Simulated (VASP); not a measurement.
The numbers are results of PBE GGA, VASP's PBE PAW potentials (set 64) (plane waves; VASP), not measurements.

VASP ran on this input.

### INCAR
```
SYSTEM = CdSe
PREC = Accurate
ENCUT = 480
EDIFF = 1E-7
NELM = 100
ALGO = Normal
LREAL = .FALSE.
LASPH = .TRUE.
ISMEAR = 0
SIGMA = 0.05
GGA = PE
LMAXMIX = 4
LWAVE = .FALSE.
LCHARG = .FALSE.
ISIF = 2
```

POSCAR:
```
CdSe
1
    2.1922128721    -3.7970238252     0.0000000000
    2.1922128721     3.7970238252     0.0000000000
    0.0000000000     0.0000000000     7.1374483480
Cd Se
2 2
Direct
  0.6666670000   0.3333330000   0.5001024707
  0.3333330000   0.6666670000   0.0001024707
  0.6666670000   0.3333330000   0.8758975293
  0.3333330000   0.6666670000   0.3758975293
```

**KPOINTS**
```
Automatic mesh
0
Gamma
6 6 4
0 0 0
```

POTCAR, in this order: Cd Se (PBE.64 set). Program: vasp_std.

The run wrote:

### OUTCAR
```
 ion  position               nearest neighbor table
   1  0.667  0.333  0.500-   4 2.68   4 2.68   4 2.68   3 2.68
   2  0.333  0.667  0.000-   3 2.68   3 2.68   3 2.68   4 2.68
   3  0.667  0.333  0.876-   2 2.68   2 2.68   2 2.68   1 2.68
   4  0.333  0.667  0.376-   1 2.68   1 2.68   1 2.68   2 2.68
  LATTYP: Found a hexagonal cell.
 ALAT       =     4.3844255274
 C/A-ratio  =     1.6279095866
 Subroutine PRICEL returns:
 Original cell was already a primitive cell.
 Subroutine GETGRP returns: Found 12 space group operations
The static configuration has the point symmetry C_3v.
 The point group associated with its full space group is C_6v.
The dynamic configuration has the point symmetry C_3v.
 Subroutine INISYM returns: Found 12 space group operations
 Subroutine IBZKPT returns following result:
 Found     21 irreducible k-points:

 Following reciprocal coordinates:
            Coordinates               Weight
  0.000000  0.000000  0.000000      1.000000
  0.166667  0.000000  0.000000      6.000000
  0.333333  0.000000  0.000000      6.000000
  0.500000  0.000000  0.000000      3.000000
  0.166667  0.166667  0.000000      6.000000
  0.333333  0.166667  0.000000     12.000000
  0.333333  0.333333  0.000000      2.000000
  0.000000  0.000000  0.250000      2.000000
  0.166667  0.000000  0.250000     12.000000
  0.333333  0.000000  0.250000     12.000000
  0.500000  0.000000  0.250000      6.000000
  0.166667  0.166667  0.250000     12.000000
  0.333333  0.166667  0.250000     24.000000
  0.333333  0.333333  0.250000      4.000000
  0.000000  0.000000  0.500000      1.000000
  0.166667  0.000000  0.500000      6.000000
  0.333333  0.000000  0.500000      6.000000
  0.500000  0.000000  0.500000      3.000000
  0.166667  0.166667  0.500000      6.000000
  0.333333  0.166667  0.500000     12.000000
  0.333333  0.333333  0.500000      2.000000
   k-points           NKPTS =     21   k-points in BZ     NKDIM =     21   number of bands    NBANDS=     22
   number of dos      NEDOS =    301   number of ions     NIONS =      4
   total plane-waves  NPLWV =  55296
   dimension x,y,z NGX =    32 NGY =   32 NGZ =   54
   dimension x,y,z NGXF=    64 NGYF=   64 NGZF=  108
   ions per type =               2   2
   PREC   = accura    normal or accurate (medium, high low for compatibility)
   ISTART =      0    job   : 0-new  1-cont  2-samecut
   ICHARG =      2    charge: 1-file 2-atom 10-const
   ISPIN  =      1    spin polarized calculation?
   LNONCOLLINEAR =      F non collinear calculations
   LSORBIT =      F    spin-orbit coupling
   INIWAV =      1    electr: 0-lowe 1-rand  2-diag
   ENCUT  =  480.0 eV  35.28 Ry    5.94 a.u.   7.83  7.83 12.75*2*pi/ulx,y,z
   NELM   =    100;   NELMIN=  2; NELMDL= -5     # of ELM steps
   EDIFF  = 0.1E-06   stopping-criterion for ELM
   LREAL  =      F    real-space projection
   NLSPLINE    = F    spline interpolate recip. space projectors
   LMAXMIX     =    4 max onsite mixed and CHGCAR
   VOSKOWN=      0    Vosko Wilk Nusair interpolation
   EDIFFG = 0.1E-05   stopping-criterion for IOM
   NSW    =      0    number of steps for IOM
   NBLOCK =      1;   KBLOCK =      1    inner block; outer block
   IBRION =     -1    ionic relax: 0-MD 1-quasi-New 2-CG
   NFREE  =      0    steps in history (QN), initial steepest desc. (CG)
   ISIF   =      2    stress and relaxation
   ISYM   =      2    0-nonsym 1-usesym 2-fastsym
   TEIN   =    0.0    initial temperature
   TEBEG  =    0.0;   TEEND  =   0.0 temperature during run
   SMASS  =  -3.00    Nose mass-parameter (am)
   PSTRESS=    0.0 pullay stress
   NELECT =      36.0000    total number of electrons
   EFERMI =   0.00;   METHOD = LEGACY
   ISMEAR =     0;   SIGMA  =   0.05  broadening in eV -4-tet -1-fermi 0-gaus
...
```

### OSZICAR
```
       N       E                     dE             d eps       ncg     rms          rms(c)
DAV:   1     0.230237793357E+03    0.23024E+03   -0.16441E+04   924   0.137E+03
DAV:   2     0.808758567187E+00   -0.22943E+03   -0.22411E+03  1032   0.336E+02
DAV:   3    -0.116522481249E+02   -0.12461E+02   -0.12426E+02  1104   0.788E+01
DAV:   4    -0.117595164528E+02   -0.10727E+00   -0.10723E+00  1008   0.717E+00
DAV:   5    -0.117604603568E+02   -0.94390E-03   -0.94386E-03  1128   0.620E-01    0.818E+00
DAV:   6    -0.110216307690E+02    0.73883E+00   -0.16890E+00  1074   0.125E+01    0.645E+00
DAV:   7    -0.109908929311E+02    0.30738E-01   -0.56601E-01  1038   0.413E+00    0.262E+00
DAV:   8    -0.109899443697E+02    0.94856E-03   -0.59559E-02   996   0.268E+00    0.356E-01
DAV:   9    -0.109897865511E+02    0.15782E-03   -0.93108E-03  1050   0.120E+00    0.114E-01
DAV:  10    -0.109899378623E+02   -0.15131E-03   -0.96748E-04  1026   0.369E-01    0.773E-02
DAV:  11    -0.109900634208E+02   -0.12556E-03   -0.32008E-04   966   0.122E-01    0.237E-02
DAV:  12    -0.109900337963E+02    0.29625E-04   -0.13085E-04  1144   0.116E-01    0.742E-03
DAV:  13    -0.109900375552E+02   -0.37590E-05   -0.19855E-05   984   0.250E-02    0.886E-03
DAV:  14    -0.109900370352E+02    0.51999E-06   -0.15195E-06  1110   0.733E-03    0.423E-03
DAV:  15    -0.109900373384E+02   -0.30313E-06   -0.26702E-07  1008   0.271E-03    0.420E-04
DAV:  16    -0.109900373628E+02   -0.24486E-07   -0.34077E-08   650   0.943E-04
   1 F= -.10990037E+02 E0= -.10990037E+02  d E =-.789136E-16
```

**OUTCAR**
```
------------------------ aborting loop because EDIFF is reached ----------------------------------------
  FORCE on cell =-STRESS in cart. coord.  units (eV):
  Direction    XX          YY          ZZ          XY          YZ          ZX
  --------------------------------------------------------------------------------------
  Total        0.1809801      0.1809801      0.3148305      0.0000000      0.0000000      0.0000000
  in kB        2.4402956      2.4402953      4.2451040      0.0000000      0.0000000      0.0000000
  external PRESSURE =       3.0418983 kB  Pullay stress =       0.0000000 kB
  volume of cell :      118.82
      direct lattice vectors                 reciprocal lattice vectors
     2.192212872 -3.797023825  0.000000000     0.228080040 -0.131682081  0.000000000
     2.192212872  3.797023825  0.000000000     0.228080040  0.131682081  0.000000000
     0.000000000  0.000000000  7.137448348     0.000000000  0.000000000  0.140106093
  FREE ENERGIE OF THE ION-ELECTRON SYSTEM (eV)
  ---------------------------------------------------
  free  energy   TOTEN  =       -10.9900373628 eV

  energy  without entropy=      -10.9900373628  energy(sigma->0) =      -10.99003736
```
(Selected blocks of OUTCAR.)

The compound is CdSe in the wurtzite structure. It was relaxed first, which changed the volume by +6 %.
